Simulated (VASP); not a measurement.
# Si (Fd-3m) in VASP: single point with PBE

Aim: the single point of Si with PBE.

Program: VASP 6.6.1. These are calculated values, not measurements. Logs are shortened: lines on timing, memory, paths and dates and some standing lists are left out, and cuts for length are marked.

## 1. The cell of the first run

It takes space group Fd-3m (No. 227, cubic). The conventional cell has a = 5.431 Å, b = 5.431 Å, c = 5.431 Å, α = 90.00°, β = 90.00°, γ = 90.00°. Si (site symmetry -43m) has 4 Si at 2.35 Å within 3.1 Å.

## 2. Single point, PBE

Contents of INCAR:

```
SYSTEM = Si
PREC = Accurate ; ENCUT = 500
EDIFF = 1E-6 ; ISMEAR = 0
SIGMA = 0.01 ; LREAL = .FALSE.
LASPH = .TRUE. ; NELM = 120
ALGO = Normal ; ISIF = 2
LWAVE = .FALSE. ; LCHARG = .FALSE.
GGA = PE ; NBANDS = 26
GGA_COMPAT = .FALSE.
```

Contents of KPOINTS:

```
regular mesh
0
G
  2 2 2
  0 0 0
```

Contents of POSCAR:

```
Si
1.0
    5.4310000000      0.0000000000      0.0000000000
    0.0000000000      5.4310000000      0.0000000000
    0.0000000000      0.0000000000      5.4310000000
Si
8
Direct
    0.0000000000      0.0000000000      0.0000000000
    0.2500000000      0.2500000000      0.2500000000
    0.0000000000      0.5000000000      0.5000000000
    0.2500000000      0.7500000000      0.7500000000
    0.5000000000      0.0000000000      0.5000000000
    0.7500000000      0.2500000000      0.7500000000
    0.5000000000      0.5000000000      0.0000000000
    0.7500000000      0.7500000000      0.2500000000
```

Potentials or basis: VASP PAW PBE potentials, release 64 (Si).

The run is started by

```sh
$ cat potpaw_PBE.64/Si/POTCAR > POTCAR
$ mpirun -np 1 vasp_std > vasp.out
```

OUTCAR:

```text
SYSTEM = Si
   PREC = Accurate
   ENCUT = 500
   EDIFF = 1E-6
   ISMEAR = 0
   LREAL = .FALSE.
   LASPH = .TRUE.
   NELM = 120
   ISIF = 2
   GGA = PE

 ion  position               nearest neighbor table
   1  0.000  0.000  0.000-   2 2.35   4 2.35   6 2.35   8 2.35
   2  0.250  0.250  0.250-   1 2.35   3 2.35   5 2.35   7 2.35
   3  0.000  0.500  0.500-   2 2.35   4 2.35   6 2.35   8 2.35
   4  0.250  0.750  0.750-   1 2.35   3 2.35   5 2.35   7 2.35
   5  0.500  0.000  0.500-   2 2.35   4 2.35   6 2.35   8 2.35
   6  0.750  0.250  0.750-   1 2.35   3 2.35   5 2.35   7 2.35
   7  0.500  0.500  0.000-   2 2.35   4 2.35   6 2.35   8 2.35
   8  0.750  0.750  0.250-   1 2.35   3 2.35   5 2.35   7 2.35

  LATTYP: Found a simple cubic cell.
 ALAT       =     5.4310000000

  Lattice vectors:

 A1 = (   5.4310000000,   0.0000000000,   0.0000000000)
 A2 = (   0.0000000000,   5.4310000000,   0.0000000000)
 A3 = (   0.0000000000,   0.0000000000,   5.4310000000)

Analysis of symmetry for initial positions (statically):
=====================================================================
 Subroutine PRICEL returns following result:

  LATTYP: Found a face centered cubic cell.
 ALAT       =     5.4310000000

  Lattice vectors:

 A1 = (   2.7155000000,  -2.7155000000,   0.0000000000)
 A2 = (   2.7155000000,   0.0000000000,   2.7155000000)
 A3 = (   0.0000000000,  -2.7155000000,   2.7155000000)

   4 primitive cells build up your supercell.

 Routine SETGRP: Setting up the symmetry group for a
 simple cubic supercell.

 Subroutine GETGRP returns: Found 48 space group operations
 (whereof 24 operations were pure point group operations)
 out of a pool of 48 trial point group operations.

The static configuration has the point symmetry T_d .
 The point group associated with its full space group is O_h .

Analysis of symmetry for dynamics (positions and initial velocities):
=====================================================================
 Subroutine PRICEL returns following result:

  LATTYP: Found a face centered cubic cell.
 ALAT       =     5.4310000000

  Lattice vectors:

 A1 = (   2.7155000000,  -2.7155000000,   0.0000000000)
 A2 = (   2.7155000000,   0.0000000000,   2.7155000000)
 A3 = (   0.0000000000,  -2.7155000000,   2.7155000000)

   4 primitive cells build up your supercell.

 Routine SETGRP: Setting up the symmetry group for a
 simple cubic supercell.

 Subroutine GETGRP returns: Found 48 space group operations
 (whereof 24 operations were pure point group operations)
 out of a pool of 48 trial point group operations.

The dynamic configuration has the point symmetry T_d .
 The point group associated with its full space group is O_h .

 Subroutine INISYM returns: Found 48 space group operations
 (whereof 24 operations are pure point group operations),
 and found     4 'primitive' translations

----------------------------------------------------------------------------------------

                                     Primitive cell

  volume of cell :      40.0479

  direct lattice vectors                    reciprocal lattice vectors
     2.715500000 -2.715500000  0.000000000     0.184128153 -0.184128153 -0.184128153
     2.715500000  0.000000000  2.715500000     0.184128153  0.184128153  0.184128153
     0.000000000 -2.715500000  2.715500000    -0.184128153 -0.184128153  0.184128153

  length of vectors
     3.840296929  3.840296929  3.840296929     0.318919316  0.318919316  0.318919316

  position of ions in fractional coordinates (direct lattice)
     0.000000000  0.000000000  0.000000000
     0.750000000  0.750000000  0.750000000

  ion indices of the primitive-cell ions
   primitive index   ion index
                 1           1
                 2           2

----------------------------------------------------------------------------------------

 KPOINTS: regular mesh

Automatic generation of k-mesh.
 Grid dimensions read from file:
 generate k-points for:    2    2    2

 Generating k-lattice:

  Cartesian coordinates                     Fractional coordinates (reciprocal lattice)
     0.092064077  0.000000000  0.000000000     0.500000000  0.000000000  0.000000000
     0.000000000  0.092064077  0.000000000     0.000000000  0.500000000  0.000000000
     0.000000000  0.000000000  0.092064077     0.000000000  0.000000000  0.500000000

  Length of vectors
     0.092064077  0.092064077  0.092064077

  Shift w.r.t. Gamma in fractional coordinates (k-lattice)
     0.000000000  0.000000000  0.000000000

 Subroutine IBZKPT returns following result:
 ===========================================

 Found      4 irreducible k-points:

 Following reciprocal coordinates:
            Coordinates               Weight
  0.000000  0.000000  0.000000      1.000000
  0.500000  0.000000  0.000000      3.000000
  0.500000  0.500000  0.000000      3.000000
  0.500000  0.500000  0.500000      1.000000
   k-points           NKPTS =      4   k-points in BZ     NKDIM =      4   number of bands    NBANDS=     26
   number of dos      NEDOS =    301   number of ions     NIONS =      8
   total plane-waves  NPLWV =  64000
   dimension x,y,z NGX =    40 NGY =   40 NGZ =   40
   dimension x,y,z NGXF=    80 NGYF=   80 NGZF=   80
   ions per type =               8
   NGX,Y,Z   is equivalent  to a cutoff of  12.24, 12.24, 12.24 a.u.
   NGXF,Y,Z  is equivalent  to a cutoff of  24.49, 24.49, 24.49 a.u.
 SYSTEM =  Si
   PREC   = accura    normal or accurate (medium, high low for compatibility)
   ISTART =      0    job   : 0-new  1-cont  2-samecut
   ICHARG =      2    charge: 1-file 2-atom 10-const
   ISPIN  =      1    spin polarized calculation?
   LNONCOLLINEAR =      F non collinear calculations
   LSORBIT =      F    spin-orbit coupling
   LASPH  =      T    aspherical Exc in radial PAW
   ENCUT  =  500.0 eV  36.75 Ry    6.06 a.u.   9.90  9.90  9.90*2*pi/ulx,y,z
   NELM   =    120;   NELMIN=  2; NELMDL= -5     # of ELM steps
   EDIFF  = 0.1E-05   stopping-criterion for ELM
   LREAL  =      F    real-space projection
   EDIFFG = 0.1E-04   stopping-criterion for IOM
   NSW    =      0    number of steps for IOM
   IBRION =     -1    ionic relax: 0-MD 1-quasi-New 2-CG
   NFREE  =      0    steps in history (QN), initial steepest desc. (CG)
   ISIF   =      2    stress and relaxation
   ISYM   =      2    0-nonsym 1-usesym 2-fastsym
   POTIM  = 0.5000    time-step for ionic-motion
   TEBEG  =    0.0;   TEEND  =   0.0 temperature during run
   PSTRESS=    0.0 pullay stress
   NELECT =      32.0000    total number of electrons
   NUPDOWN=      -1.0000    fix difference up-down
   EMIN   =  10.00;   EMAX   =-10.00  energy-range for DOS
   EFERMI =   0.00;   METHOD = LEGACY
   ISMEAR =     0;   SIGMA  =   0.01  broadening in eV -4-tet -1-fermi 0-gaus
   EFERMI_NEDOS =   21; number of points for ismear=-14 and -15
   IALGO  =     38    algorithm
   IMIX   =      4    mixing-type and parameters
     AMIX     =   0.40;   BMIX     =  1.00
     AMIX_MAG =   1.60;   BMIX_MAG =  1.00
  volume/ion in A,a.u.               =      20.02       135.13
  Fermi-wavevector in a.u.,A,eV,Ry     =   0.956999  1.808467 12.460868  0.915848
  Thomas-Fermi vector in A             =   2.085978
   LORBIT       =      0    0 simple, 1 ext, 2 COOP (PROOUT), +10 PAW based schemes
   GGA     = PE    functional components
   LHFCALC =     F    Hartree Fock is set to
   AEXX    =    0.0000 exact exchange contribution
   IVDW    =     0    specifies the selected vdW correction
   LEPSILON=     F    determine dielectric tensor
   LRPA    =     F    only Hartree local field effects (RPA)
 non-spin polarized calculation
 Gauss-broadening in eV      SIGMA  =   0.01
  energy-cutoff  :      500.00
  volume of cell :      160.19
 maximum number of plane-waves:      4076
 NGX is ok and might be reduce to    40
   NGX = 19   NGY = 19   NGZ = 19

 number of electron      32.0000004 magnetization

 Free energy of the ion-electron system (eV)
  ---------------------------------------------------
  ext. energy  EPLUGINS =         0.00000000
  ---------------------------------------------------
  free energy    TOTEN  =       -42.52643521 eV

  energy without entropy =      -42.52643521  energy(sigma->0) =      -42.52643521

 E-fermi :   5.9737     XC(G=0):  -9.3785

 val. band max:        5.8760693638   @ k =   0.0000   0.0000   0.0000
 cond. band min:       6.5650110376   @ k =   0.0000   0.0000   0.0000
 fundamental gap:      0.6889416738
 Fermi energy:         5.9736742691

 k-point     1 :       0.0000    0.0000    0.0000
  band No.  band energies     occupation
      1      -6.0906      2.00000
      2      -1.9426      2.00000
      3      -1.9426      2.00000
      4      -1.9426      2.00000
      5      -1.9426      2.00000
      6      -1.9426      2.00000
[... 18 lines left out ...]
     25       8.4202      0.00000
     26       9.2518      0.00000

 k-point     2 :       0.5000    0.0000    0.0000
  band No.  band energies     occupation
      1      -5.0077      2.00000
      2      -5.0077      2.00000
      3      -1.7776      2.00000
      4      -1.7776      2.00000
      5      -1.7776      2.00000
      6      -1.7776      2.00000
[... 18 lines left out ...]
     25      10.8640      0.00000
     26      10.8640      0.00000

 k-point     3 :       0.5000    0.5000    0.0000
  band No.  band energies     occupation
      1      -4.0448      2.00000
      2      -4.0448      2.00000
      3      -4.0448      2.00000
      4      -4.0448      2.00000
      5       0.3943      2.00000
      6       0.3943      2.00000
[... 18 lines left out ...]
     25      11.0026      0.00000
     26      11.0026      0.00000

 k-point     4 :       0.5000    0.5000    0.5000
  band No.  band energies     occupation
      1      -3.7558      2.00000
      2      -3.7558      2.00000
      3      -3.7558      2.00000
      4      -3.7558      2.00000
      5      -1.1015      2.00000
      6      -1.1015      2.00000
[... 18 lines left out ...]
     25       9.1918      0.00000
     26       9.1918      0.00000

------------------------ aborting loop because EDIFF is reached ----------------------------------------

  FORCE on cell =-STRESS in cart. coord.  units (eV):
  Direction    XX          YY          ZZ          XY          YZ          ZX
  --------------------------------------------------------------------------------------
  -------------------------------------------------------------------------------------
  Total        2.7955830      2.7955830      2.7955830      0.0000000      0.0000000     -0.0000000
  in kB       27.9604116     27.9604116     27.9604116      0.0000000      0.0000000     -0.0000000
  external PRESSURE =      27.9604116 kB  Pullay stress =       0.0000000 kB

 VOLUME and BASIS-vectors are now :
 -----------------------------------------------------------------------------
  energy-cutoff  :      500.00
  volume of cell :      160.19
      direct lattice vectors                 reciprocal lattice vectors
     5.431000000  0.000000000  0.000000000     0.184128153  0.000000000  0.000000000
     0.000000000  5.431000000  0.000000000     0.000000000  0.184128153  0.000000000
     0.000000000  0.000000000  5.431000000     0.000000000  0.000000000  0.184128153

 POSITION                                       TOTAL-FORCE (eV/Angst)
 -----------------------------------------------------------------------------------
      0.00000      0.00000      0.00000         0.000000      0.000000      0.000000
      1.35775      1.35775      1.35775        -0.000000     -0.000000     -0.000000
      0.00000      2.71550      2.71550         0.000000     -0.000000      0.000000
      1.35775      4.07325      4.07325        -0.000000     -0.000000     -0.000000
      2.71550      0.00000      2.71550        -0.000000      0.000000      0.000000
      4.07325      1.35775      4.07325        -0.000000     -0.000000      0.000000
      2.71550      2.71550      0.00000         0.000000      0.000000      0.000000
      4.07325      4.07325      1.35775         0.000000      0.000000     -0.000000
 -----------------------------------------------------------------------------------
    total drift:                                0.000000     -0.000000     -0.000000

  FREE ENERGIE OF THE ION-ELECTRON SYSTEM (eV)
  ---------------------------------------------------
  free  energy   TOTEN  =       -42.5264352118 eV

  energy  without entropy=      -42.5264352118  energy(sigma->0) =      -42.52643521
```

Wall time 12 s (1 thread of Intel Xeon Platinum 8488C (Sapphire Rapids), shared host); peak memory 0.22 GiB.

What came out:

```yaml
Free_energy: -42.5264 eV
Pressure: 2.8 GPa
Band_gap_on_the_k_mesh: 0.69 eV
```

Caveat: the k points lie up to 0.58 Å⁻¹ apart.
